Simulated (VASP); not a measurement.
Computed with r2SCAN meta-GGA, VASP's PBE PAW potentials (set 64) (plane waves; VASP).

VASP input:

**INCAR**
```
! general
SYSTEM =VI2
PREC   =Accurate
ENCUT  =400   ! plane-wave cut-off (eV)
LREAL  =F   ! projection in real space or not
LASPH  =T

! electronic loop
EDIFF  =1E-6   ! SCF stop (eV)
NELM   =100   ! most electronic steps
ALGO   =Normal   ! blocked Davidson
LMAXMIX=4   ! l cut-off of mixed one-centre charges
LMIXTAU=T

! smearing
ISMEAR =0   ! Gaussian
SIGMA  =0.05   ! width (eV)

! functional
METAGGA=R2SCAN

! spin
ISPIN  =2   ! spin-polarised

! ions
IBRION =2   ! conjugate gradients
NSW    =60   ! most ionic steps
ISIF   =3
EDIFFG =-0.02   ! ionic stop

! output
LWAVE  =F
LCHARG =F
LORBIT =10
```

### KPOINTS
```
Automatic
0
G
 6 6 3
0 0 0
```

File POSCAR:
```
VI2
1.0
  4.1094015608   0.0000000000   0.0000000000
 -2.0547007804   3.5588461547   0.0000000000
  0.0000000000   0.0000000000   6.9332662571
V I
1 2
Cartesian
  0.0000000000   0.0000000000   0.0000000000
  2.0547028351   1.1862808653   5.3410144224
 -0.0000020547   2.3725652894   1.5922518347
```

POTCAR, in this order: V_sv I (PBE.64 set). Program: vasp_std. The INCAR's line for the spin-polarised start is left out here.

What VASP printed:

**OSZICAR**
```
       N       E                     dE             d eps       ncg     rms          rms(c)
DAV:   1     0.103681045689E+03    0.10368E+03   -0.11292E+04  1504   0.111E+03
DAV:   2    -0.609214787032E+02   -0.16460E+03   -0.16207E+03  1474   0.295E+02
DAV:   3    -0.701652187090E+02   -0.92437E+01   -0.90637E+01  1382   0.647E+01
DAV:   4    -0.704027082655E+02   -0.23749E+00   -0.23592E+00  1816   0.101E+01
DAV:   5    -0.704068143861E+02   -0.41061E-02   -0.41002E-02  1516   0.106E+00    0.112E+01
DAV:   6    -0.685801226617E+02    0.18267E+01   -0.98208E+00  1464   0.293E+01    0.625E+00
DAV:   7    -0.663282379526E+02    0.22519E+01   -0.11402E+00  1338   0.108E+01    0.338E+00
DAV:   8    -0.657389373840E+02    0.58930E+00   -0.47362E-01  1334   0.515E+00    0.173E+00
DAV:   9    -0.657380334388E+02    0.90395E-03   -0.66731E-02  1386   0.236E+00    0.652E-01
DAV:  10    -0.658121947870E+02   -0.74161E-01   -0.37568E-02  1304   0.145E+00    0.315E-01
DAV:  11    -0.658220401466E+02   -0.98454E-02   -0.55868E-03  1298   0.718E-01    0.137E-01
DAV:  12    -0.658226888253E+02   -0.64868E-03   -0.56579E-04  1340   0.187E-01    0.691E-02
DAV:  13    -0.658253114599E+02   -0.26226E-02   -0.12207E-03  1242   0.368E-01    0.393E-02
DAV:  14    -0.658254431166E+02   -0.13166E-03   -0.25427E-04  1260   0.145E-01    0.174E-02
DAV:  15    -0.658254913852E+02   -0.48269E-04   -0.61253E-05  1270   0.681E-02    0.140E-02
DAV:  16    -0.658254922108E+02   -0.82562E-06   -0.69154E-06  1328   0.244E-02
   1 F= -.65825492E+02 E0= -.65825492E+02  d E =-.658255E+02  mag=     3.0000
```

File OUTCAR:
```
------------------------ aborting loop because EDIFF is reached ----------------------------------------
  FORCE on cell =-STRESS in cart. coord.  units (eV):
  Direction    XX          YY          ZZ          XY          YZ          ZX
  --------------------------------------------------------------------------------------
  Total        0.0040259      0.0040259      0.0309590      0.0000000      0.0000000      0.0000000
  in kB        0.0636139      0.0636139      0.4891843      0.0000000      0.0000000      0.0000000
  external PRESSURE =       0.2054707 kB  Pullay stress =       0.0000000 kB
  volume of cell :      101.40
      direct lattice vectors                 reciprocal lattice vectors
     4.109401561  0.000000000  0.000000000     0.243344435  0.140494975  0.000000000
    -2.054700780  3.558846155  0.000000000     0.000000000  0.280989949  0.000000000
     0.000000000  0.000000000  6.933266257     0.000000000  0.000000000  0.144232165
 POSITION                                       TOTAL-FORCE (eV/Angst)
 -----------------------------------------------------------------------------------
      0.00000      0.00000      0.00000         0.000000      0.000000      0.000000
      2.05470      1.18628      5.34101         0.000000      0.000000     -0.010551
     -0.00000      2.37257      1.59225        -0.000000     -0.000000      0.010551
 -----------------------------------------------------------------------------------
    total drift:                                0.000000      0.000000      0.000000
  FREE ENERGIE OF THE ION-ELECTRON SYSTEM (eV)
  ---------------------------------------------------
  free  energy   TOTEN  =       -65.8254922108 eV

  energy  without entropy=      -65.8254922108  energy(sigma->0) =      -65.82549221

 total charge

# of ion       s       p       d       tot
------------------------------------------
    1        2.147   6.089   3.070  11.305
    2        1.502   2.858   0.022   4.382
    3        1.502   2.858   0.022   4.382
--------------------------------------------------
tot          5.152  11.804   3.114  20.070

 magnetization (x)

# of ion       s       p       d       tot
------------------------------------------
    1        0.037   0.021   2.629   2.688
    2       -0.001  -0.046   0.009  -0.038
    3       -0.001  -0.046   0.009  -0.038
--------------------------------------------------
tot          0.036  -0.071   2.648   2.613

 reached required accuracy - stopping structural energy minimisation
```
(Selected blocks of OUTCAR.)

OUTCAR:
```
 val. band max:        3.9987691031   @ k =   0.0000   0.1667   0.3333

 cond. band min:       6.0606900371   @ k =   0.0000   0.1667   0.3333


 Fermi energy:         4.2978203946

 spin component 1

 k-point     1 :       0.0000    0.0000    0.0000
  band No.  band energies     occupation
      1     -62.8341      1.00000
      2     -35.6955      1.00000
      3     -35.6882      1.00000
      4     -35.6882      1.00000
      5      -9.9457      1.00000
      6      -9.1084      1.00000
      7      -0.9908      1.00000
      8       1.2261      1.00000
      9       1.2261      1.00000
     10       2.6356      1.00000
     11       2.6356      1.00000
     12       2.6403      1.00000
     13       3.4877      1.00000
     14       3.4877      1.00000
     15       3.6211      1.00000
     16       6.4022      0.00000
     17       6.4022      0.00000
     18       7.8923      0.00000

 k-point     2 :       0.1667    0.0000    0.0000
  band No.  band energies     occupation
      1     -62.8340      1.00000
      2     -35.6951      1.00000
      3     -35.6901      1.00000
      4     -35.6887      1.00000
      5      -9.7811      1.00000
      6      -9.0499      1.00000
      7      -0.7570      1.00000
      8       0.6688      1.00000
      9       1.2255      1.00000
     10       1.4506      1.00000
     11       2.1981      1.00000
     12       2.5459      1.00000
     13       3.4811      1.00000
     14       3.6999      1.00000
     15       3.8365      1.00000
     16       6.1713      0.00000
     17       6.3816      0.00000
     18       8.9138      0.00000

 k-point     3 :       0.3333   -0.0000    0.0000
  band No.  band energies     occupation
      1     -62.8337      1.00000
      2     -35.6944      1.00000
      3     -35.6938      1.00000
      4     -35.6894      1.00000
      5      -9.3912      1.00000
      6      -8.9528      1.00000
      7      -0.6183      1.00000
...
```

The run has a spin-polarised start. With one V atom in the cell, the order is ferromagnetic; antiferromagnetic orders, which need a larger cell, weren't tried here, though VI2 is an antiferromagnet at low temperature. Unless said otherwise, spin-orbit coupling is left out, though it shifts the bands of the heavy elements here.

The structure comes from a computed database's VI2 entry (P-3m1); how it stands against other phases isn't given here. It was relaxed first. The start is the result of an earlier pass.
